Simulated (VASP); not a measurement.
Level of theory: PBEsol GGA, VASP's PBE PAW potentials (set 64) (plane waves; VASP).

Input for VASP

POSCAR:
```
Te2W
1
    3.4957068593     0.0000000000     0.0000000000
   -1.7478534296     3.0273711551     0.0000000000
    0.0000000000     0.0000000000    14.0498092149
Te W
4 2
Direct
  0.3333330000   0.6666670000   0.8793118548
  0.6666670000   0.3333330000   0.1206881452
  0.6666670000   0.3333330000   0.3793118548
  0.3333330000   0.6666670000   0.6206881452
  0.3333330000   0.6666670000   0.2500000000
  0.6666670000   0.3333330000   0.7500000000
```

### INCAR
```
SYSTEM = Te2W
PREC = Accurate; ENCUT = 400; LREAL = .False.
LASPH = .True.; ICHARG = 11
EDIFF = 1E-7; NELM = 100; ALGO = Normal
LMAXMIX = 6
ISMEAR = 0; SIGMA = 0.05
GGA = PS
LWAVE = .False.; LCHARG = .False.; LORBIT = 11
```

### KPOINTS
```
k-points along high-symmetry lines
10
Line-mode
Reciprocal
  0.000000   0.000000   0.000000 ! GAMMA
  0.500000   0.000000   0.000000 ! M

  0.500000   0.000000   0.000000 ! M
  0.333333   0.333333   0.000000 ! K

  0.333333   0.333333   0.000000 ! K
  0.000000   0.000000   0.000000 ! GAMMA

  0.000000   0.000000   0.000000 ! GAMMA
  0.000000   0.000000   0.500000 ! A

  0.000000   0.000000   0.500000 ! A
  0.500000   0.000000   0.500000 ! L

  0.500000   0.000000   0.500000 ! L
  0.333333   0.333333   0.500000 ! H

  0.333333   0.333333   0.500000 ! H
  0.000000   0.000000   0.500000 ! A

  0.500000   0.000000   0.500000 ! L
  0.500000   0.000000   0.000000 ! M

  0.333333   0.333333   0.500000 ! H
  0.333333   0.333333   0.000000 ! K
```

POTCAR, in this order: Te W_sv (PBE.64 set). Program: vasp_std. Read from the step before: CHGCAR.

The run wrote:

File OUTCAR:
```
 ion  position               nearest neighbor table
   1  0.333  0.667  0.879-   6 2.72   6 2.72   6 2.72   4 3.63
   2  0.667  0.333  0.121-   5 2.72   5 2.72   5 2.72   3 3.63
   3  0.667  0.333  0.379-   5 2.72   5 2.72   5 2.72   2 3.63
   4  0.333  0.667  0.621-   6 2.72   6 2.72   6 2.72   1 3.63
   5  0.333  0.667  0.250-   2 2.72   3 2.72   2 2.72   3 2.72   2 2.72   3 2.72
   6  0.667  0.333  0.750-   1 2.72   4 2.72   1 2.72   4 2.72   1 2.72   4 2.72
  LATTYP: Found a hexagonal cell.
 ALAT       =     3.4957068593
 C/A-ratio  =     4.0191611541
 Subroutine PRICEL returns:
 Original cell was already a primitive cell.
 Subroutine GETGRP returns: Found 24 space group operations
The static configuration has the point symmetry D_3d.
 The point group associated with its full space group is D_6h.
The dynamic configuration has the point symmetry D_3d.
 Subroutine INISYM returns: Found 24 space group operations
   k-points           NKPTS =     90   k-points in BZ     NKDIM =     90   number of bands    NBANDS=     31
   number of dos      NEDOS =    301   number of ions     NIONS =      6
   total plane-waves  NPLWV =  55296
   dimension x,y,z NGX =    24 NGY =   24 NGZ =   96
   dimension x,y,z NGXF=    48 NGYF=   48 NGZF=  192
   ions per type =               4   2
   PREC   = accura    normal or accurate (medium, high low for compatibility)
   ISTART =      0    job   : 0-new  1-cont  2-samecut
   ICHARG =     11    charge: 1-file 2-atom 10-const
   ISPIN  =      1    spin polarized calculation?
   LNONCOLLINEAR =      F non collinear calculations
   LSORBIT =      F    spin-orbit coupling
   INIWAV =      1    electr: 0-lowe 1-rand  2-diag
   ENCUT  =  400.0 eV  29.40 Ry    5.42 a.u.   5.70  5.70 22.91*2*pi/ulx,y,z
   NELM   =    100;   NELMIN=  2; NELMDL= -5     # of ELM steps
   EDIFF  = 0.1E-06   stopping-criterion for ELM
   LREAL  =      F    real-space projection
   NLSPLINE    = F    spline interpolate recip. space projectors
   LMAXMIX     =    6 max onsite mixed and CHGCAR
   VOSKOWN=      0    Vosko Wilk Nusair interpolation
   EDIFFG = 0.1E-05   stopping-criterion for IOM
   NSW    =      0    number of steps for IOM
   NBLOCK =      1;   KBLOCK =      1    inner block; outer block
   IBRION =     -1    ionic relax: 0-MD 1-quasi-New 2-CG
   NFREE  =      0    steps in history (QN), initial steepest desc. (CG)
   ISIF   =      2    stress and relaxation
   ISYM   =      2    0-nonsym 1-usesym 2-fastsym
   TEIN   =    0.0    initial temperature
   TEBEG  =    0.0;   TEEND  =   0.0 temperature during run
   SMASS  =  -3.00    Nose mass-parameter (am)
   PSTRESS=    0.0 pullay stress
   NELECT =      52.0000    total number of electrons
   EFERMI =   0.00;   METHOD = LEGACY
   ISMEAR =     0;   SIGMA  =   0.05  broadening in eV -4-tet -1-fermi 0-gaus
   IALGO  =     38    algorithm
   LDIAG  =      T    sub-space diagonalisation (order eigenvalues)
   IMIX   =      4    mixing-type and parameters
     AMIX     =   0.40;   BMIX     =  1.00
     AMIX_MAG =   1.60;   BMIX_MAG =  1.00
     AMIN     =   0.10
   GGA     = PS    functional components
   VOSKOWN =     0    Vosko Wilk Nusair interpolation
   LHFCALC =     F    Hartree Fock is set to
   LHFONE  =     F    Hartree Fock one center treatment
   AEXX    =    0.0000 exact exchange contribution
   IVDW    =     0    specifies the selected vdW correction
   LEPSILON=     F    determine dielectric tensor
   LRPA    =     F    only Hartree local field effects (RPA)
  energy-cutoff  :      400.00
  volume of cell :      148.69
      direct lattice vectors                 reciprocal lattice vectors
     3.495706859  0.000000000  0.000000000     0.286065177  0.165159795  0.000000000
    -1.747853430  3.027371155  0.000000000     0.000000000  0.330319590  0.000000000
     0.000000000  0.000000000 14.049809215     0.000000000  0.000000000  0.071175344
 k-point     1 :   0.0000 0.0000 0.0000  plane waves:    2697
 k-point     2 :   0.0556 0.0000 0.0000  plane waves:    2709
 k-point     3 :   0.1111 0.0000 0.0000  plane waves:    2708
 k-point     4 :   0.1667 0.0000 0.0000  plane waves:    2700
...
```

### OSZICAR
```
       N       E                     dE             d eps       ncg     rms          rms(c)
DAV:   1     0.414602017321E+03    0.41460E+03   -0.23943E+04  6492   0.128E+03
DAV:   2    -0.148901983569E+02   -0.42949E+03   -0.42102E+03  6818   0.352E+02
DAV:   3    -0.405645921183E+02   -0.25674E+02   -0.25138E+02  6883   0.779E+01
DAV:   4    -0.413761050826E+02   -0.81151E+00   -0.80852E+00  6908   0.137E+01
DAV:   5    -0.413998777154E+02   -0.23773E-01   -0.23759E-01  7296   0.249E+00
DAV:   6    -0.414004487518E+02   -0.57104E-03   -0.57096E-03  7056   0.395E-01
DAV:   7    -0.414004694234E+02   -0.20672E-04   -0.20670E-04  7758   0.767E-02
DAV:   8    -0.414004701209E+02   -0.69748E-06   -0.69743E-06  6912   0.104E-02
DAV:   9    -0.414004701514E+02   -0.30568E-07   -0.30556E-07  4852   0.198E-03
   1 F= -.41400470E+02 E0= -.41400470E+02  d E =-.131192E-14
```

File OUTCAR:
```
 val. band max:        7.9942175449   @ k =   0.3333   0.3333   0.0000

 cond. band min:       8.7563453140   @ k =   0.1852   0.1852   0.0000



 k-point     1 :       0.0000    0.0000    0.0000
  band No.  band energies     occupation
      1     -65.9722      2.00000
      2     -65.9722      2.00000
      3     -30.2135      2.00000
      4     -30.2135      2.00000
      5     -30.1370      2.00000
      6     -30.1370      2.00000
      7     -30.1370      2.00000
      8     -30.1370      2.00000
      9      -5.5165      2.00000
     10      -5.2434      2.00000
     11      -4.4407      2.00000
     12      -3.9571      2.00000
     13       1.4352      2.00000
     14       2.7076      2.00000
     15       4.5700      2.00000
     16       6.0743      2.00000
     17       6.0743      2.00000
     18       6.0900      2.00000
     19       6.0900      2.00000
     20       6.8162      2.00000
     21       7.0075      2.00000
     22       7.0076      2.00000
     23       7.0471      2.00000
     24       7.0471      2.00000
     25       7.3612      2.00000
     26       7.9212      2.00000
     27      11.0415      0.00000
     28      11.0478      0.00000
     29      11.1569      0.00000
     30      11.1691      0.00000
     31      11.2537      0.00000

 k-point     2 :       0.0556    0.0000    0.0000
  band No.  band energies     occupation
      1     -65.9721      2.00000
      2     -65.9720      2.00000
      3     -30.2128      2.00000
      4     -30.2128      2.00000
      5     -30.1406      2.00000
      6     -30.1406      2.00000
      7     -30.1379      2.00000
      8     -30.1378      2.00000
      9      -5.4689      2.00000
     10      -5.1958      2.00000
     11      -4.4073      2.00000
     12      -3.9276      2.00000
     13       1.4906      2.00000
     14       2.7619      2.00000
     15       4.5537      2.00000
     16       5.9463      2.00000
     17       5.9671      2.00000
     18       6.1125      2.00000
...
```

The density is held fixed in this step, so its total energy and stress have no physical meaning. Without a dispersion term in the relaxation, distances and binding between the weakly bound layers, chains or molecules are unreliable, and so is what depends on them. Unless said otherwise, spin-orbit coupling is left out, though it shifts the bands of the heavy elements here.

The structure comes from a computed database's Te2W entry (P6_3/mmc); how it stands against other phases isn't given here. It was relaxed first, which changed the volume by -9 %.
